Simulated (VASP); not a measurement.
LuSb (zincblende), PBEsol relaxation of cell and atoms: the unnamed code's output and VASP's

Start cell

```cif
data_structure
_symmetry_space_group_name_H-M 'P 1'
_symmetry_Int_Tables_number 1
_cell_length_a 4.8399
_cell_length_b 4.8399
_cell_length_c 4.8399
_cell_angle_alpha 60.000
_cell_angle_beta 60.000
_cell_angle_gamma 60.000
_cell_volume 80.17
loop_
_atom_site_label
_atom_site_type_symbol
_atom_site_fract_x
_atom_site_fract_y
_atom_site_fract_z
_atom_site_occupancy
Lu1 Lu 0.00000 0.00000 0.00000 1
Sb1 Sb 0.25000 0.25000 0.25000 1
```

The unnamed code printed

```
basis re-selected at this cell: Δ(F+E_penalty+E_count) = +6.042e-4 eV, ΔP = -0.002 GPa vs the last step (what re-selecting the basis moved, of the pressure what is left beyond the Pulay correction that the steps carried, after the strain that the cell walked since its last selection, with what the two solves' SCF thresholds leave and, on support functions, any second-order correction that the steps lacked; it is no measure of the basis error at this ecutwfc). The dense FFT grid was sized anew with the basis: this SCF ran on 32×32×32 points, the steps before it on 36×36×36, so part of this shift can come from that change (see relax.cell in the input reference). This SCF's stress stands 4.10e-3 GPa from its target on what of the cell is left free (relax.cell.stress_tol is 5.00e-2 GPa) and its largest allowed force component is 1.39e-16 eV/Å (relax.f_tol is 5.00e-3 eV/Å): within both
SCF converged after 6 iterations
Free energy (F): -21020.424960 eV
Harris-Foulkes:  -21020.424960 eV  (|F-HF|=1.46e-11)
Internal energy: -21020.424960 eV  (E = F + TS)
E sigma→0 (E₀):  -21020.424960 eV
Fermi energy:    7.612850 eV
--- Per-component energies (eV) ---
  E_band       = -344.726917
  E_kinetic    = 625.402695
  E_local      = -9949.228917  (includes V_loc(G=0)·N_el)
  E_nonlocal   = 948.649486
  E_hartree    = 4265.717592
  E_xc         = -352.911798
  E_vxc        = -352.780539  (∫ρ·V_xc dr)
  E_paw        = -11757.074379  (= ΣΔE_a)
  E_vpaw       = -148.204796  (= ΣTr[D̂ρ^β])
  E_aug_tail   = 0.000032  (compensation charges beyond the density's cutoff)
  E_ewald      = -4802.503694
  E_core_change = 1.524025  (= ΣΔE_core)
  E_smearing   = -0.000000  (= −TS)
  E_closure    = 0.000000  (closes the sum)
  Σ components = -21020.424960   (vs F -21020.424960, Δ=0.00e0)
--- Forces (eV/Å), atoms counted from 1 ---
  atom   1  Lu     0.00000000    -0.00000000    -0.00000000
  atom   2  Sb     0.00000000     0.00000000     0.00000000
  max |Σ_I F_I| component: 1.67e-16 eV/Å
--- Stress (GPa, compression-positive) ---
       -0.004095      -0.000000      -0.000000
       -0.000000      -0.004095       0.000000
       -0.000000       0.000000      -0.004095
  P = ⅓ Tr σ = -0.0041 GPa (-0.041 kbar)
--- Relaxed structure (4 steps of the walk, 4 accepted, 1 SCFs on fresh bases) ---
  F+E_penalty+E_count = -21020.42496029 eV   max|allowed force component| = 1.388e-16 eV/Å   (the final SCF, on the basis selected at the relaxed cell)
  cell:  # Å, volume = 76.6885 Å³
    - [2.4619292169973053e-33, 3.372096594839644, 3.372096594839644]
    - [3.372096594839644, 7.550871332878275e-33, 3.372096594839644]
    - [3.372096594839644, 3.372096594839644, 7.955314645045196e-33]
  atoms:
    - { symbol: Lu, position: [-1.8148947196544653e-33, 1.9837221354362763e-33, 2.0681358433271812e-33] }
    - { symbol: Sb, position: [0.25, 0.25, 0.25] }
```

The two codes use different PAW datasets and cutoffs. VASP's cell holds 14 valence electrons and the unnamed code's 40.

Question: What does VASP give for the same cell and level of theory?

Answer: relaxed cell vector lengths 4.771, 4.771, 4.771 Å; relaxed cell volume 76.81 Å³.

From OUTCAR

```
k-points           NKPTS =     16   k-points in BZ     NKDIM =     16   number of bands    NBANDS=     14

   NELECT =      14.0000    total number of electrons

   dimension x,y,z NGX =    40 NGY =   40 NGZ =   40
   dimension x,y,z NGXF=    80 NGYF=   80 NGZF=   80

  energy-cutoff  :      600.00
  volume of cell :       76.81
      direct lattice vectors                 reciprocal lattice vectors
     0.000000000  3.373873608  3.373873608    -0.148197608  0.148197608  0.148197608
     3.373873608  0.000000000  3.373873608     0.148197608 -0.148197608  0.148197608
     3.373873608  3.373873608  0.000000000     0.148197608  0.148197608 -0.148197608

 k-points in reciprocal lattice and weights: KPOINTS created by Atomic Simulation Env
   0.00000000  0.00000000  0.00000000       0.005
   0.16666667 -0.00000000 -0.00000000       0.037
   0.33333333 -0.00000000 -0.00000000       0.037
   0.50000000 -0.00000000 -0.00000000       0.019
   0.16666667  0.16666667  0.00000000       0.028
   0.33333333  0.16666667 -0.00000000       0.111
   0.50000000  0.16666667  0.00000000       0.111
  -0.33333333  0.16666667  0.00000000       0.111
   ...

 E-fermi :   2.0699

 k-point     1 :       0.0000    0.0000    0.0000
  band No.  band energies     occupation
      1     -24.7836      2.00000
      2     -24.7836      2.00000
      3     -24.7836      2.00000
      4      -6.6246      2.00000
      5       1.2191      2.00000
      6       1.2191      2.00000
      7       1.2191      2.00000
      8       4.4132      0.00000
      9       4.8272      0.00000
     10       4.8272      0.00000
     11       8.3930      0.00000
     12       8.3930      0.00000
     13       8.3930      0.00000
     14       9.1101      0.00000

 k-point     2 :       0.1667   -0.0000   -0.0000
  band No.  band energies     occupation
      1     -24.7891      2.00000
      2     -24.7844      2.00000
      3     -24.7844      2.00000
      4      -6.4569      2.00000
      5       0.6162      2.00000
      6       1.2858      2.00000
      7       1.2858      2.00000
      8       4.7084      0.00000
      9       4.7084      0.00000
     10       5.3270      0.00000
     11       6.9620      0.00000
     12       8.2208      0.00000
     13       8.2208      0.00000
     14       8.6621      0.00000

 k-point     3 :       0.3333   -0.0000   -0.0000
  band No.  band energies     occupation
      1     -24.8000      2.00000
      2     -24.7861      2.00000
      3     -24.7861      2.00000
      4      -6.0830      2.00000
      5      -0.2019      2.00000
      6       1.3924      2.00000
      7       1.3924      2.00000
      8       4.7741      0.00000
      9       4.7741      0.00000
     10       5.1199      0.00000
     11       6.4175      0.00000
     12       7.1536      0.00000
     13       7.1536      0.00000
     14       9.1698      0.00000

 k-point     4 :       0.5000   -0.0000   -0.0000
  band No.  band energies     occupation
      1     -24.8054      2.00000
      2     -24.7869      2.00000
      3     -24.7869      2.00000
      4      -5.8708      2.00000
      5      -0.5390      2.00000
      6       1.4283      2.00000
      7       1.4283      2.00000
      8       4.4436      0.00000
      9       5.0827      0.00000
     10       5.0827      0.00000
     11       6.3940      0.00000
     12       6.3940      0.00000
     13       6.4639      0.00000
     14      10.7020      0.00000

 k-point     5 :       0.1667    0.1667    0.0000
  band No.  band energies     occupation
      1     -24.7892      2.00000
      2     -24.7855      2.00000
      3     -24.7855      2.00000
      4      -6.4001      2.00000
      5       0.5032      2.00000
      6       1.2948      2.00000
      7       1.2948      2.00000
      8       4.2573      0.00000
      9       4.9818      0.00000
     10       5.6896      0.00000
     11       7.2736      0.00000
     12       7.5529      0.00000
     13       7.5529      0.00000
     14       8.6218      0.00000

 k-point     6 :       0.3333    0.1667   -0.0000
  band No.  band energies     occupation
      1     -24.7973      2.00000
      2     -24.7874      2.00000
      3     -24.7874      2.00000
      4      -6.0899      2.00000
      5      -0.0694      2.00000
      6       1.2785      2.00000
      7       1.3985      2.00000
      8       4.0578      0.00000
      9       5.1059      0.00000
     10       5.3940      0.00000
     11       6.7961      0.00000
     12       6.8227      0.00000
     13       7.5040      0.00000
     14       8.9098      0.00000

 ...

  Total        0.0005901      0.0005901      0.0005901     -0.0000000     -0.0000000     -0.0000000
  in kB        0.0123082      0.0123082      0.0123082     -0.0000000     -0.0000000     -0.0000000
  external PRESSURE =       0.0123082 kB  Pullay stress =       0.0000000 kB

 POSITION                                       TOTAL-FORCE (eV/Angst)
 -----------------------------------------------------------------------------------
      0.00000      0.00000      0.00000         0.000000      0.000000      0.000000
      1.68694      1.68694      1.68694        -0.000000     -0.000000     -0.000000
 -----------------------------------------------------------------------------------
    total drift:                               -0.000000     -0.000000     -0.000000

  FREE ENERGIE OF THE ION-ELECTRON SYSTEM (eV)
  ---------------------------------------------------
  free  energy   TOTEN  =       -10.3209451062 eV

  energy  without entropy=      -10.3209451061  energy(sigma->0) =      -10.32094511
```

Run time: the PBEsol relaxation behind this (2 atoms in its input) took 35 s on one MPI rank of Intel Xeon Platinum 8488C. Launch command: `mpirun -np 1 vasp_std`. The host was shared, so the time is rough.
